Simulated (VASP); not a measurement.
# CdH2 (CdI2 type (invented)) (P-3m1) in VASP: single point with RPBE+D4

Aim: the single point of CdH2 (CdI2 type (invented)) with RPBE+D4.

Program: VASP 6.6.1. These are calculated values, not measurements. Logs are shortened: lines on timing, memory, paths and dates and some standing lists are left out, and cuts for length are marked.

## 1. The cell of the first run

Symmetry: P-3m1, No. 164, trigonal system. The conventional cell has a = 3.128 Å, b = 3.128 Å, c = 4.146 Å, α = 90.00°, β = 90.00°, γ = 120.00°. Cd (site symmetry -3m) has 6 H at 2.08 Å within 2.7 Å. Within 2.7 Å of H (site symmetry 3m) lie 3 Cd at 2.08 Å.

## 2. Single point, RPBE+D4

File INCAR:

```
PREC = Accurate
ENCUT = 520
EDIFF = 1E-7
ISMEAR = 0
SIGMA = 0.01
LREAL = F
LASPH = T
NELM = 60
ALGO = Normal
ISIF = 2
LWAVE = F
LCHARG = F
GGA = RP
IVDW = 13
NBANDS = 14
```

File KPOINTS:

```
regular mesh
0
Gamma
  12 12 8
```

File POSCAR:

```
CdH2
1.0
    3.1277171569     -0.0000002716      0.0000000000
   -1.5638583432      2.7086826495      0.0000000000
    0.0000000000      0.0000000000      4.1461609728
Cd H
1 2
Direct
    0.0000000000      0.0000000000      0.0000000000
    0.3333333333      0.6666666667      0.2469554248
    0.6666666667      0.3333333333      0.7530445752
```

Potentials or basis: VASP PAW PBE potentials, release 64 (Cd, H).

On the command line:

```bash
> cat potpaw_PBE.64/Cd/POTCAR potpaw_PBE.64/H/POTCAR > POTCAR
> mpirun -np 1 vasp_std > vasp.out
```

OUTCAR:

```text
PREC = Accurate
   ENCUT = 520
   EDIFF = 1E-7
   ISMEAR = 0
   LREAL = F
   LASPH = T
   NELM = 60
   ISIF = 2
   GGA = RP
   IVDW = 13

 ion  position               nearest neighbor table
   1  0.000  0.000  0.000-   2 2.08   3 2.08   2 2.08   3 2.08   3 2.08   2 2.08
   2  0.333  0.667  0.247-   1 2.08   1 2.08   1 2.08
   3  0.667  0.333  0.753-   1 2.08   1 2.08   1 2.08

  LATTYP: Found a hexagonal cell.
 ALAT       =     3.1277171569
 C/A-ratio  =     1.3256188986

  Lattice vectors:

 A1 = (   3.1277171569,  -0.0000002716,   0.0000000000)
 A2 = (  -1.5638583432,   2.7086826495,   0.0000000000)
 A3 = (   0.0000000000,   0.0000000000,   4.1461609728)

Analysis of symmetry for initial positions (statically):
=====================================================================
 Subroutine PRICEL returns:
 Original cell was already a primitive cell.

 Routine SETGRP: Setting up the symmetry group for a
 hexagonal supercell.

 Subroutine GETGRP returns: Found 12 space group operations
 (whereof 12 operations were pure point group operations)
 out of a pool of 24 trial point group operations.

The static configuration has the point symmetry D_3d.

Analysis of symmetry for dynamics (positions and initial velocities):
=====================================================================
 Subroutine PRICEL returns:
 Original cell was already a primitive cell.

 Routine SETGRP: Setting up the symmetry group for a
 hexagonal supercell.

 Subroutine GETGRP returns: Found 12 space group operations
 (whereof 12 operations were pure point group operations)
 out of a pool of 24 trial point group operations.

The dynamic configuration has the point symmetry D_3d.

 Subroutine INISYM returns: Found 12 space group operations
 (whereof 12 operations are pure point group operations),
 and found     1 'primitive' translations

----------------------------------------------------------------------------------------

                                     Primitive cell

  volume of cell :      35.1262

  direct lattice vectors                    reciprocal lattice vectors
     3.127717157 -0.000000272  0.000000000     0.319722021  0.184591558  0.000000000
    -1.563858343  2.708682650  0.000000000     0.000000032  0.369183171  0.000000000
     0.000000000  0.000000000  4.146160973     0.000000000  0.000000000  0.241186969

  length of vectors
     3.127717157  3.127717157  4.146160973     0.369183171  0.369183171  0.241186969

  position of ions in fractional coordinates (direct lattice)
     0.000000000  0.000000000  0.000000000
     0.333333333  0.666666667  0.246955425
     0.666666667  0.333333333  0.753044575

  ion indices of the primitive-cell ions
   primitive index   ion index
                 1           1
                 2           2
                 3           3

----------------------------------------------------------------------------------------

 KPOINTS: regular mesh

Automatic generation of k-mesh.
 Grid dimensions read from file:
 generate k-points for:   12   12    8

 Generating k-lattice:

  Cartesian coordinates                     Fractional coordinates (reciprocal lattice)
     0.026643502  0.015382630  0.000000000     0.083333333  0.000000000  0.000000000
     0.000000003  0.030765264  0.000000000     0.000000000  0.083333333  0.000000000
     0.000000000  0.000000000  0.030148371     0.000000000  0.000000000  0.125000000

  Length of vectors
     0.030765264  0.030765264  0.030148371

  Shift w.r.t. Gamma in fractional coordinates (k-lattice)
     0.000000000  0.000000000  0.000000000

 Subroutine IBZKPT returns following result:
 ===========================================

 Found    131 irreducible k-points:

 Following reciprocal coordinates:
            Coordinates               Weight
  0.000000  0.000000  0.000000      1.000000
  0.083333 -0.000000  0.000000      6.000000
  0.166667 -0.000000  0.000000      6.000000
  0.250000  0.000000  0.000000      6.000000
  0.333333 -0.000000  0.000000      6.000000
  0.416667 -0.000000  0.000000      6.000000
[... 16 lines left out ...]
  0.166667 -0.000000  0.125000      6.000000
 -0.000000  0.166667  0.125000      6.000000
 [... further k-points ...]
   k-points           NKPTS =    131   k-points in BZ     NKDIM =    131   number of bands    NBANDS=     14
   number of dos      NEDOS =    301   number of ions     NIONS =      3
   total plane-waves  NPLWV =  18432
   dimension x,y,z NGX =    24 NGY =   24 NGZ =   32
   dimension x,y,z NGXF=    48 NGYF=   48 NGZF=   64
   ions per type =               1   2
   NGX,Y,Z   is equivalent  to a cutoff of  12.76, 12.76, 12.83 a.u.
   NGXF,Y,Z  is equivalent  to a cutoff of  25.51, 25.51, 25.66 a.u.
 SYSTEM =  unknown system
   PREC   = accura    normal or accurate (medium, high low for compatibility)
   ISTART =      0    job   : 0-new  1-cont  2-samecut
   ICHARG =      2    charge: 1-file 2-atom 10-const
   ISPIN  =      1    spin polarized calculation?
   LNONCOLLINEAR =      F non collinear calculations
   LSORBIT =      F    spin-orbit coupling
   LASPH  =      T    aspherical Exc in radial PAW
   ENCUT  =  520.0 eV  38.22 Ry    6.18 a.u.   5.82  5.82  7.71*2*pi/ulx,y,z
   NELM   =     60;   NELMIN=  2; NELMDL= -5     # of ELM steps
   EDIFF  = 0.1E-06   stopping-criterion for ELM
   LREAL  =      F    real-space projection
   EDIFFG = 0.1E-05   stopping-criterion for IOM
   NSW    =      0    number of steps for IOM
   IBRION =     -1    ionic relax: 0-MD 1-quasi-New 2-CG
   NFREE  =      0    steps in history (QN), initial steepest desc. (CG)
   ISIF   =      2    stress and relaxation
   ISYM   =      2    0-nonsym 1-usesym 2-fastsym
   POTIM  = 0.5000    time-step for ionic-motion
   TEBEG  =    0.0;   TEEND  =   0.0 temperature during run
   PSTRESS=    0.0 pullay stress
   NELECT =      14.0000    total number of electrons
   NUPDOWN=      -1.0000    fix difference up-down
   EMIN   =  10.00;   EMAX   =-10.00  energy-range for DOS
   EFERMI =   0.00;   METHOD = LEGACY
   ISMEAR =     0;   SIGMA  =   0.01  broadening in eV -4-tet -1-fermi 0-gaus
   EFERMI_NEDOS =   21; number of points for ismear=-14 and -15
   IALGO  =     38    algorithm
   IMIX   =      4    mixing-type and parameters
     AMIX     =   0.40;   BMIX     =  1.00
     AMIX_MAG =   1.60;   BMIX_MAG =  1.00
  volume/ion in A,a.u.               =      11.71        79.01
  Fermi-wavevector in a.u.,A,eV,Ry     =   1.204778  2.276700 19.748712  1.451489
  Thomas-Fermi vector in A             =   2.340493
   LORBIT       =      0    0 simple, 1 ext, 2 COOP (PROOUT), +10 PAW based schemes
   GGA     = RP    functional components
   LHFCALC =     F    Hartree Fock is set to
   AEXX    =    0.0000 exact exchange contribution
   IVDW    =    13    specifies the selected vdW correction
   LEPSILON=     F    determine dielectric tensor
   LRPA    =     F    only Hartree local field effects (RPA)
 non-spin polarized calculation
 Gauss-broadening in eV      SIGMA  =   0.01
  energy-cutoff  :      520.00
  volume of cell :       35.13
 maximum number of plane-waves:       960
   NGX = 11   NGY = 11   NGZ = 15

 number of electron      14.0000002 magnetization

 Free energy of the ion-electron system (eV)
  ---------------------------------------------------
  ext. energy  EPLUGINS =         0.00000000
  ---------------------------------------------------
  free energy    TOTEN  =        -5.86831676 eV

  energy without entropy =       -5.86831676  energy(sigma->0) =       -5.86831676

 E-fermi :   0.2656     XC(G=0):  -9.3246

 val. band max:        0.2132982066   @ k =   0.2500   0.1667   0.0000
 cond. band min:       1.3295113577   @ k =   0.3333   0.3333   0.0000
 fundamental gap:      1.1162131511
 Fermi energy:         0.2655675615

 k-point     1 :       0.0000    0.0000    0.0000
  band No.  band energies     occupation
      1      -8.8252      2.00000
      2      -7.8642      2.00000
      3      -7.8642      2.00000
      4      -7.3625      2.00000
      5      -7.3427      2.00000
      6      -7.3427      2.00000
      7      -1.6489      2.00000
      8       5.7294      0.00000
      9      10.6168      0.00000
     10      11.8465      0.00000
     11      14.6241      0.00000
     12      14.6241      0.00000
     13      16.6588      0.00000
     14      16.6588      0.00000

 k-point     2 :       0.0833   -0.0000    0.0000
  band No.  band energies     occupation
      1      -8.7079      2.00000
      2      -7.9055      2.00000
      3      -7.8147      2.00000
      4      -7.4111      2.00000
      5      -7.3509      2.00000
      6      -7.3077      2.00000
      7      -1.4534      2.00000
      8       5.8164      0.00000
      9      10.1503      0.00000
     10      10.9475      0.00000
     11      13.5949      0.00000
     12      14.1943      0.00000
     13      17.8436      0.00000
     14      18.0909      0.00000

 k-point     3 :       0.1667   -0.0000    0.0000
  band No.  band energies     occupation
      1      -8.4515      2.00000
      2      -7.9740      2.00000
      3      -7.6770      2.00000
      4      -7.5667      2.00000
      5      -7.3729      2.00000
      6      -7.1081      2.00000
      7      -0.9370      2.00000
      8       6.0602      0.00000
      9       8.2582      0.00000
     10      10.0024      0.00000
     11      12.1381      0.00000
     12      13.8816      0.00000
     13      18.1148      0.00000
     14      19.1744      0.00000
[... 324 lines left out ...]
 k-point    23 :       0.1667   -0.0000    0.1250
  band No.  band energies     occupation
      1      -8.4288      2.00000
      2      -7.9797      2.00000
      3      -7.6763      2.00000
      4      -7.5799      2.00000
      5      -7.3757      2.00000
      6      -7.0091      2.00000
      7      -1.2946      2.00000
      8       6.3997      0.00000
      9       8.1892      0.00000
     10      10.4658      0.00000
     11      12.2333      0.00000
     12      13.6367      0.00000
     13      16.8384      0.00000
     14      19.5842      0.00000

 k-point    24 :      -0.0000    0.1667    0.1250
  band No.  band energies     occupation
      1      -8.4486      2.00000
      2      -7.9725      2.00000
      3      -7.6768      2.00000
      4      -7.5888      2.00000
      5      -7.3754      2.00000
      6      -6.9722      2.00000
      7      -1.3275      2.00000
      8       6.2627      0.00000
      9       8.8629      0.00000
     10       9.7311      0.00000
     11      12.2855      0.00000
     12      13.8460      0.00000
     13      17.9689      0.00000
     14      18.9642      0.00000

 [... further k-points ...]

------------------------ aborting loop because EDIFF is reached ----------------------------------------

  DFT-D4 for vdW energy calculation

  Edisp (eV):   -1.11988

  FORCE on cell =-STRESS in cart. coord.  units (eV):
  Direction    XX          YY          ZZ          XY          YZ          ZX
  --------------------------------------------------------------------------------------
  -------------------------------------------------------------------------------------
  Total       0.09497     0.09497    -0.30544     0.00000     0.00000     0.00000
  in kB       4.33158     4.33158   -13.93181     0.00000     0.00000     0.00000
  external pressure =       -1.76 kB  Pullay stress =        0.00 kB

 VOLUME and BASIS-vectors are now :
 -----------------------------------------------------------------------------
  energy-cutoff  :      520.00
  volume of cell :       35.13
      direct lattice vectors                 reciprocal lattice vectors
     3.127717157 -0.000000272  0.000000000     0.319722021  0.184591558  0.000000000
    -1.563858343  2.708682650  0.000000000     0.000000032  0.369183171  0.000000000
     0.000000000  0.000000000  4.146160973     0.000000000  0.000000000  0.241186969

 POSITION                                       TOTAL-FORCE (eV/Angst)
 -----------------------------------------------------------------------------------
      0.00000      0.00000      0.00000         0.000000      0.000000      0.000000
      0.00000      1.80579      1.02392         0.000000      0.000000      0.063604
      1.56386      0.90289      3.12224        -0.000000     -0.000000     -0.063604
 -----------------------------------------------------------------------------------
    total drift:                               -0.000000      0.000000      0.000000

  FREE ENERGIE OF THE ION-ELECTRON SYSTEM (eV)
  ---------------------------------------------------
  free  energy   TOTEN  =        -6.9881931100 eV

  energy  without entropy=       -6.9881931100  energy(sigma->0) =       -6.98819311
```

Run time: 39 s. Hardware: 1 thread of AMD EPYC 9R45 (Zen 5), shared host; peak memory 0.16 GiB.

What came out:

| Item | Value |
| --- | --- |
| Free energy | -6.9882 eV |
| Pressure | -0.2 GPa |
| Largest force | 0.064 eV/Å |
| Band gap on the k mesh | 1.12 eV, indirect (least direct gap 2.71 eV) |
| Dispersion energy per atom | -0.373 eV |

Forces on the atoms (eV/Å):
```
Cd   0.000  0.000  0.000
H    0.000  0.000  0.064
H    0.000  0.000 -0.064
```

Stress tensor (GPa, compression positive):
```
 0.43  0.00  0.00
 0.00  0.43  0.00
 0.00  0.00 -1.39
```

Levels at points of the mesh, in eV from the valence-band top:
```
           k point  band 4  band 5  band 6  band 7  band 8  band 9  band 10  band 11
(0.00, 0.00, 0.00)   -7.58   -7.56   -7.56   -1.86    5.52   10.40    11.63    14.41
(0.50, 0.00, 0.00)   -7.63   -7.27   -4.18   -1.44    4.05    5.95     8.80     9.03
(0.00, 0.00, 0.50)   -7.57   -7.57   -6.55   -4.48    8.71    9.28    14.96    15.45
(0.50, 0.00, 0.50)   -7.50   -7.27   -3.52   -0.83    2.55    2.69     9.73    10.03
```

Caveat: the PAW data sets were made with another functional, which shifts forces and pressure a little.
